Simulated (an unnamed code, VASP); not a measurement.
# Cross-check of Sc2CS2 (Sc2CS2 MXene monolayer) between VASP and the unnamed code, part 2 of 2

Wanted: the spread between two codes on one cell, functional and k mesh. Of the first pair: The structure shown is the start of the unnamed-code relaxation below; VASP solves that cell, so the two are compared at the walk's first step.

VASP 6.6.1 and the unnamed code.

So far: The structure; the unnamed code: relaxation, PBE with D3(BJ); VASP: single point, PBE with D3(BJ), start cell, pair 1.

### 3. VASP: single point, PBE with D3(BJ), start cell, pair 1 (continued)

Level of this step: PBE with D3(BJ); plane waves and PAW (S, Sc_sv, C) (VASP).

Numbers of over 12 decimals in the logs are rounded to 6 here.

Parts of OUTCAR (step 3):

```text
ion  position               nearest neighbor table
   1  0.333  0.667  0.429-   3 2.58   3 2.58   3 2.58
   2  0.667  0.333  0.571-   4 2.58   4 2.58   4 2.58
   3  0.667  0.333  0.471-   5 2.26   5 2.26   5 2.26   1 2.58   1 2.58   1 2.58   4 3.15   4 3.15
                             4 3.15
   4  0.333  0.667  0.529-   5 2.26   5 2.26   5 2.26   2 2.58   2 2.58   2 2.58   3 3.15   3 3.15
                             3 3.15
   5  0.000  0.000  0.500-   4 2.26   3 2.26   4 2.26   3 2.26   3 2.26   4 2.26

  LATTYP: Found a hexagonal cell.
 ALAT       =     3.2260800000
 C/A-ratio  =    13.3959474037

 Subroutine GETGRP returns: Found 12 space group operations
 (whereof 12 operations were pure point group operations)

The static configuration has the point symmetry D_3d.

 Found     19 irreducible k-points:

   k-points           NKPTS =     19   k-points in BZ     NKDIM =     19   number of bands    NBANDS=     25

   dimension x,y,z NGX =    24 NGY =   24 NGZ =  324
   dimension x,y,z NGXF=    48 NGYF=   48 NGZF=  648

   ENCUT  =  520.0 eV  38.22 Ry    6.18 a.u.   6.00  6.00 80.35*2*pi/ulx,y,z

   NELECT =      38.0000    total number of electrons

 k-points in reciprocal lattice and weights: Automatic mesh
   0.00000000  0.00000000  0.00000000       0.007
   0.08333333  0.00000000  0.00000000       0.042
   0.16666667  0.00000000  0.00000000       0.042
   0.25000000  0.00000000  0.00000000       0.042
   0.33333333  0.00000000  0.00000000       0.042
   0.41666667  0.00000000  0.00000000       0.042
   0.50000000  0.00000000  0.00000000       0.021
   0.08333333  0.08333333  0.00000000       0.042
   0.16666667  0.08333333  0.00000000       0.083
[...]
0.33333333  0.25000000  0.00000000       0.083
   0.33333333  0.33333333  0.00000000       0.014

 dipolmoment           0.000000      0.000000      0.000000 electrons x Angstroem

 average (electrostatic) potential at core
       1 -95.1226       2 -95.1226       3 -53.5022       4 -53.5022       5 -57.0230

 E-fermi :  -4.5381

 k-point     1 :       0.0000    0.0000    0.0000
  band No.  band energies     occupation
    ...
     12      -8.1639      2.00000
     13      -6.6803      2.00000
     14      -5.0643      1.99995
     15      -5.0643      1.99995
     16      -4.9335      1.99926
     17      -3.7355      0.00000
     18      -3.7355      0.00000
     19      -2.8490      0.00000
     20      -2.8490      0.00000
     21      -1.7587      0.00000
    ...

 k-point     2 :       0.0833    0.0000    0.0000
  band No.  band energies     occupation
    ...
     12      -8.0345      2.00000
     13      -6.7305      2.00000
     14      -5.1198      1.99998
     15      -5.0383      1.99991
     16      -5.0159      1.99986
     17      -4.0638      0.00015
     18      -3.8055      0.00000
     19      -3.4633      0.00000
     20      -3.0734      0.00000
     21      -1.6971      0.00000
    ...

 k-point     3 :       0.1667    0.0000    0.0000
  band No.  band energies     occupation
    ...
     14      -5.5278      2.00000
     15      -5.2273      2.00000
     16      -4.9916      1.99977
     17      -4.7244      1.95300
     18      -4.5331      0.95053
     19      -4.0070      0.00005
     20      -3.4839      0.00000
     21      -2.0284      0.00000
     22      -1.1004      0.00000
     23      -0.7065      0.00000
    ...

 Edisp (eV)   -1.50916

  Total       2.62676     2.62675     2.76488     0.00000    -0.00000     0.00000
  in kB      10.80440    10.80440    11.37253     0.00000    -0.00000     0.00000
  external pressure =       10.99 kB  Pullay stress =        0.00 kB

  energy-cutoff  :      520.00
  volume of cell :      389.52
      direct lattice vectors                 reciprocal lattice vectors
     3.226080000  0.000000000  0.000000000     0.309973714  0.178963422  0.000000000
    -1.613040000  2.793867000  0.000000000     0.000000000  0.357926845  0.000000000
     0.000000000  0.000000000 43.216398000     0.000000000  0.000000000  0.023139365

 POSITION                                       TOTAL-FORCE (eV/Angst)
 -----------------------------------------------------------------------------------
     -0.00000      1.86258     18.55000         0.000000      0.000000     -0.172705
      1.61304      0.93129     24.66640        -0.000000     -0.000000      0.172705
      1.61304      0.93129     20.33527        -0.000000      0.000000     -0.686512
     -0.00000      1.86258     22.88112         0.000000     -0.000000      0.686512
      0.00000      0.00000     21.60820        -0.000000     -0.000000      0.000000
 -----------------------------------------------------------------------------------
    total drift:                                0.000000      0.000000      0.000000

  FREE ENERGIE OF THE ION-ELECTRON SYSTEM (eV)
  ---------------------------------------------------
  free  energy   TOTEN  =       -34.8177257348 eV

  energy  without entropy=      -34.7913661268  energy(sigma->0) =      -34.80454593

 vacuum level on the upper side and lower side of the slab         2.270         2.270

 total charge
# of ion       s       p       d       tot
------------------------------------------
    1        1.378   2.268   0.000   3.646
    2        1.378   2.268   0.000   3.646
    3        2.228   6.250   1.197   9.675
    4        2.228   6.250   1.197   9.675
    5        0.900   1.484   0.000   2.384
--------------------------------------------------
tot          8.111  18.521   2.394  29.026

[... 3 further parts left out ...]
```

### 4. Differences

Known differences besides the potentials themselves: the unnamed code cuts the interaction across the vacuum, VASP repeats the sheet with a dipole correction (LDIPOL); the cutoff is 420 eV in the unnamed code and 520 eV in VASP. Total energies have different zeros and are not compared.

Forces (eV/Å; atoms numbered as in POSCAR):

```csv
atom,"unnamed code x, y, z","VASP x, y, z"
S1,"0.000, 0.000, -0.150","0.000, 0.000, -0.173"
S2,"0.000, 0.000, 0.150","0.000, 0.000, 0.173"
Sc3,"0.000, 0.000, -0.652","0.000, 0.000, -0.687"
Sc4,"0.000, 0.000, 0.652","0.000, 0.000, 0.687"
C5,"0.000, 0.000, 0.000","0.000, 0.000, 0.000"
```

The forces differ by 15 meV/Å r.m.s., which is 5.8 % of the r.m.s. force of 0.258 eV/Å (both taken over all components). Where the cell holds vacuum, a pressure given here is an average over it and none of the material.

### 5. The unnamed code: relaxation, PBE with D3(BJ)

This run makes the geometry at which the two programs are then compared.

The structure compared here is the end of the unnamed-code relaxation.

This is the run of step 2 again, met here at its other cell.

### 6. VASP: single point, PBE with D3(BJ), relaxed cell, pair 2

The same cell, functional, mesh and smearing now go to VASP, with its own data sets.

INCAR reads:

```
SYSTEM = Sc2CS2
PREC = Accurate
ENCUT = 520
EDIFF = 1E-06
NELM = 120
ISMEAR = -1
SIGMA = 0.05
LREAL = .FALSE.
ALGO = Normal
GGA = PE
IVDW = 12
NBANDS = 25
LASPH = .TRUE.
LORBIT = 11
LWAVE = .FALSE.
LCHARG = .FALSE.
ISIF = 2
LDIPOL = .TRUE.
IDIPOL = 3
DIPOL = 0.5 0.5 0.5
LVHAR = .TRUE.
GGA_COMPAT = .FALSE.
NELMDL = -8
KPAR = 2
```

POSCAR reads:

```
Sc2CS2
1.0
    3.4659489861      0.0000000000      0.0000000000
   -1.7329744930      3.0015998702      0.0000000000
    0.0000000000      0.0000000000     43.2163980777
S Sc C
2 2 1
Direct
    0.3333333333      0.6666666667      0.4352274317
    0.6666666667      0.3333333333      0.5647725683
    0.6666666667      0.3333333333      0.4691449155
    0.3333333333      0.6666666667      0.5308550845
    0.0000000000      0.0000000000      0.5000000000
```

KPOINTS reads:

```
Automatic mesh
0
Gamma
12 12 1
0 0 0
```

Potentials, in the order of the species: S, Sc_sv and C (PBE family, release 64).

The run is started by

```console
mpirun -np 2 vasp_std
```

What it wrote:

```text
[... set-up lines as in an earlier step ...]
 entering main loop
       N       E                     dE             d eps       ncg     rms          rms(c)
DAV:   1     0.488269055009E+03    0.48827E+03   -0.15679E+04  1214   0.113E+03
DAV:   2     0.202298819612E+02   -0.46804E+03   -0.45852E+03  1470   0.435E+02
DAV:   3    -0.359473880967E+02   -0.56177E+02   -0.54577E+02  1512   0.146E+02
DAV:   4    -0.391377323702E+02   -0.31903E+01   -0.31038E+01  1492   0.325E+01
[...]
DAV:  26    -0.336629152584E+02   -0.97290E-05   -0.48134E-07   836   0.458E-03    0.963E-04
DAV:  27    -0.336629194616E+02   -0.42032E-05   -0.17236E-07   820   0.412E-03    0.109E-03
DAV:  28    -0.336629198779E+02   -0.41630E-06   -0.55621E-08   628   0.215E-03
   1 F= -.35010007E+02 E0= -.34995471E+02  d E =-.290712E-01
```

From OUTCAR (step 6):

```text
 Edisp (eV)   -1.34709

  Total       0.13120     0.13120     0.15381     0.00000    -0.00000     0.00000
  in kB       0.46755     0.46755     0.54812     0.00000    -0.00000     0.00000
  external pressure =        0.49 kB  Pullay stress =        0.00 kB

 POSITION                                       TOTAL-FORCE (eV/Angst)
 -----------------------------------------------------------------------------------
     -0.00000      2.00107     18.80896        -0.000000     -0.000000     -0.034328
      1.73297      1.00053     24.40744         0.000000      0.000000      0.034328
      1.73297      1.00053     20.27475        -0.000000      0.000000      0.000025
     -0.00000      2.00107     22.94164         0.000000      0.000000     -0.000025
      0.00000      0.00000     21.60820         0.000000      0.000000     -0.000000
 -----------------------------------------------------------------------------------
    total drift:                                0.000000      0.000000      0.000000

  FREE ENERGIE OF THE ION-ELECTRON SYSTEM (eV)
  ---------------------------------------------------
  free  energy   TOTEN  =       -35.0100070238 eV

  energy  without entropy=      -34.9809357765  energy(sigma->0) =      -34.99547140

[... 1 part as in an earlier step ...]

[... 2 further parts left out ...]
[key lines of the parts left out:]
E-fermi :  -4.8528
```

### 7. Side by side

The largest component of a force difference here is 34 meV/Å. Where the cell holds vacuum, a pressure given here is an average over it and none of the material.

### 8. Outcome

```yaml
r_m_s_force_difference_single_point_pbe_with_d3_bj_start_cell_pair_1: 5.8 % of the r.m.s. force
r_m_s_force_difference_single_point_pbe_with_d3_bj_relaxed_cell_pair_2: 13 meV/Å
```

**Reading.** The r.m.s. force difference is 5.8 % of the r.m.s. force (single point, PBE with D3(BJ), start cell, pair 1), beyond the 3 % picked in this series as the mark of a large difference. What causes the difference of the single point, PBE with D3(BJ), start cell, pair 1 pair stays open here. What causes the difference of the single point, PBE with D3(BJ), relaxed cell, pair 2 pair stays open here. Such differences can come from data sets, numerical settings and the points named under the comparisons, not from the functional's error against experiment.

[Lines on the potential files, build, host, timing and source positions are cut from VASP's logs without a mark.]

[Logs are printed without paths, hosts, clocks, repeated set-up lines and the standing remarks that a program may print on its own settings, such as how far it seeks lower states.]

[Hosts, paths, dates, database ids (printed as entryN), source tags and the programs' standing remarks are cut or masked in the printed files.]

[VASP runs that did not converge can be left out without a line of their own.]
